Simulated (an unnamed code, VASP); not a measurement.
**One calculation of NaHf2, two programs**

```
Na Hf
1.0
     3.91504    0.00000    0.00000
    -1.95752    3.39052    0.00000
     0.00000    0.00000    4.22720
Na Hf
1 2
Cartesian
  0.0000 0.0000 0.0000
  0.0000 2.2603 2.1136
  1.9575 1.1302 2.1136
```

Alike in both runs: task relaxation of cell and atoms; functional PBE; k mesh 6 × 6 × 4; occupations gaussian, width 0.1 eV; no spin polarisation.

|  | VASP | unnamed code |
| --- | --- | --- |
| version | VASP 6.6.1 | unnamed code |
| potentials or method | VASP PAW PBE potentials, release 64 (Na_pv, Hf_pv) | scalar-relativistic, plane waves, PAW |
| plane-wave cutoff (eV) | 600 | 420 |
| valence electrons in the cell | 27 | 61 |

VASP gave:

| Quantity | Value |
| --- | --- |
| gap on the k mesh at the Fermi level, each at its own relaxed structure (eV) | none |
| relaxed volume (Å³/atom) | 23.83 |
| relaxed cell length with the largest relative difference (Å) | 2.823 |
| energy change over the relaxation (meV/atom) | -2254 |

Estimate the unnamed code's values.

gap on the k mesh at the Fermi level, each at its own relaxed structure (eV): none; relaxed volume (Å³/atom): 23.83; relaxed cell length with the largest relative difference (Å): 2.815; energy change over the relaxation (meV/atom): -2285.

A gap of «none» marks a metal or a gap that the smearing closes. The two sets of potentials don't hold the same shells in valence.

Caveats: the k mesh is coarse (spacing up to 0.37 Å⁻¹), so the values aren't converged; the volume moved by over 15 % (VASP). Spin-orbit coupling is left out, which matters for the levels of Hf.

Cost of the runs:

|  | VASP | unnamed code |
| --- | --- | --- |
| wall time | not given | 27 s |
| run on | 1 core | 1 thread |
| processor | Intel Xeon Platinum 8488C (Sapphire Rapids) | Intel Xeon 6975P-C (Granite Rapids) |
| launch command | `mpirun -np 1 vasp_std > vasp.out` | `dft run input.yaml --threads 1 --pin off --max-ram 2560MiB --backend cpu --events-out ev --progress --plain --runs-dir out` |

Each time is that of a single run on a host shared with other jobs, which can slow it. The unnamed code's time covers its whole relaxation, of 17 steps. The unnamed code was a development build.
